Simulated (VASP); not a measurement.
Output of a VASP run:

### OSZICAR
```
       N       E                     dE             d eps       ncg     rms          rms(c)
DAV:   1     0.196447473250E+03    0.19645E+03   -0.83528E+03   538   0.856E+02
DAV:   2     0.281250019556E+02   -0.16832E+03   -0.16696E+03   565   0.200E+02
DAV:   3    -0.108897943914E+01   -0.29214E+02   -0.29088E+02   639   0.811E+01
DAV:   4    -0.263893921292E+01   -0.15500E+01   -0.15484E+01   696   0.191E+01
DAV:   5    -0.266155806579E+01   -0.22619E-01   -0.22616E-01   650   0.222E+00    0.196E+00
DAV:   6    -0.258472978598E+01    0.76828E-01   -0.19070E-01   488   0.154E+00    0.105E+00
DAV:   7    -0.257396286504E+01    0.10767E-01   -0.79322E-02   607   0.807E-01    0.322E-01
DAV:   8    -0.257304062063E+01    0.92224E-03   -0.97001E-03   558   0.455E-01    0.668E-02
DAV:   9    -0.257301742659E+01    0.23194E-04   -0.71949E-04   610   0.120E-01    0.466E-02
DAV:  10    -0.257307117272E+01   -0.53746E-04   -0.99920E-04   531   0.116E-01    0.243E-02
DAV:  11    -0.257314797550E+01   -0.76803E-04   -0.21099E-04   536   0.479E-02    0.185E-02
DAV:  12    -0.257325516540E+01   -0.10719E-03   -0.20685E-04   520   0.459E-02    0.916E-03
DAV:  13    -0.257327732104E+01   -0.22156E-04   -0.27507E-05   479   0.149E-02    0.578E-03
DAV:  14    -0.257331672817E+01   -0.39407E-04   -0.18417E-05   362   0.141E-02    0.261E-03
DAV:  15    -0.257332917813E+01   -0.12450E-04   -0.33053E-06   329   0.526E-03    0.173E-03
DAV:  16    -0.257334474610E+01   -0.15568E-04   -0.67408E-06   340   0.507E-03    0.107E-03
DAV:  17    -0.257334748265E+01   -0.27365E-05   -0.16272E-06   302   0.242E-03
   1 F= -.25733475E+01 E0= -.25739389E+01  d E =-.257335E+01
```

File OUTCAR:
```
------------------------ aborting loop because EDIFF is reached ----------------------------------------
  FORCE on cell =-STRESS in cart. coord.  units (eV):
  Direction    XX          YY          ZZ          XY          YZ          ZX
  --------------------------------------------------------------------------------------
  Total       -0.1728920     -0.2962572      0.0117663     -0.1744648      0.0000000      0.0000000
  in kB       -0.4493881     -0.7700443      0.0305835     -0.4534763      0.0000000      0.0000000
  external PRESSURE =      -0.3962830 kB  Pullay stress =       0.0000000 kB
  volume of cell :      616.40
      direct lattice vectors                 reciprocal lattice vectors
     4.912431149  0.000000000  0.000000000     0.203565194  0.071971181  0.000000000
    -1.637477384  4.631484379  0.000000000     0.000000000  0.215913499  0.000000000
     0.000000000  0.000000000 27.092381406     0.000000000  0.000000000  0.036910746
 POSITION                                       TOTAL-FORCE (eV/Angst)
 -----------------------------------------------------------------------------------
      1.63748      2.31574      9.53522        -0.000000      0.000000     -0.003186
      0.00000      0.00000     13.54619         0.000000      0.000000      0.000000
      1.63748      2.31574     17.55716        -0.000000      0.000000      0.003186
 -----------------------------------------------------------------------------------
    total drift:                                0.000000     -0.000000      0.000000
  FREE ENERGIE OF THE ION-ELECTRON SYSTEM (eV)
  ---------------------------------------------------
  free  energy   TOTEN  =        -2.5733474826 eV

  energy  without entropy=       -2.5751217843  energy(sigma->0) =       -2.57393892

 reached required accuracy - stopping structural energy minimisation
```
(Selected blocks of OUTCAR.)

**POSCAR**
```
Rb(110) slab
1
    4.9124311494    -0.0000000000     0.0000000000
   -1.6374773845     4.6314843793     0.0000000000
   -0.0000000000     0.0000000000    27.0923814062
Rb
3
Direct
  0.5000000000   0.5000000000   0.3519520000
  0.0000000000   0.0000000000   0.5000000000
  0.5000000000   0.5000000000   0.6480480000
```

**Question.** Reconstruct the remaining input files.

**Answer.** This is not unique; one that fits is the input of the run itself, PBE GGA, plane waves, VASP's PBE PAW potentials (set 64).

### INCAR
```
ALGO  =  Normal
DIPOL  =  0.5 0.5 0.5
EDIFF  =  1E-5
EDIFFG  =  -0.03
ENCUT  =  400
GGA  =  PE
IBRION  =  2
IDIPOL  =  3
ISIF  =  2
ISMEAR  =  1
LASPH  =  T
LCHARG  =  F
LDIPOL  =  T
LMAXMIX  =  4
LREAL  =  F
LWAVE  =  T
NELM  =  100
NELMIN  =  4
NSW  =  50
PREC  =  Normal
SIGMA  =  0.1
SYSTEM  =  Rb(110) slab
```

**KPOINTS**
```
Automatic mesh
0
Gamma
6 6 1
0 0 0
```

POTCAR, in this order: Rb_sv (PBE.64 set). Program: vasp_std.

The cell is a thin slab with vacuum, built from Rb (bcc): (110) face.
